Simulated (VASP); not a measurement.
OSZICAR of a VASP run on As:

OSZICAR:
```
       N       E                     dE             d eps       ncg     rms           ort
SDA:   1    -0.159754143863E+01   -0.15975E+01    0.00000E+00     8   0.254E-02   0.000E+00
CGA:   2    -0.159840439836E+01   -0.86296E-03   -0.86374E-03     8   0.280E-03  -0.639E-05
CGA:   3    -0.159849078461E+01   -0.86386E-04   -0.85999E-04     8   0.537E-04   0.426E-05
CGA:   4    -0.159850688006E+01   -0.16095E-04   -0.15895E-04     8   0.102E-04   0.296E-05
CGA:   5    -0.159851078215E+01   -0.39021E-05   -0.38017E-05     8   0.201E-05   0.820E-06
CGA:   6    -0.159851157845E+01   -0.79630E-06   -0.80342E-06     8   0.451E-06  -0.518E-07
   1 F= -.15985116E+01 E0= -.15985116E+01  d E =-.744016E-13  mag=     3.0000
```

### Question
Which electronic solver shows in the log?

### Answer
It is steepest descent (the opening step of the all-band solvers) and then all-band conjugate gradients (ALGO = All or Conjugate). The INCAR had ALGO = All.

### Question
How was spin treated?

### Answer
Collinear spin (ISPIN = 2): the summary line carries one mag value, 3.00 μB in the cell.

### Question
Can the final energy be trusted as converged?

### Answer
Self-consistency was reached. It stopped with EDIFF = 1E-6, NELM = 200 (PW91 GGA, plane waves, VASP's PBE PAW potentials (set 64)). The three 4p electrons are unpaired, as Hund's rule has it for the ground state of As.

The cell is a free atom in a box. The total moment is imposed (NUPDOWN = 3), and it is that of the atom's quartet ground state.
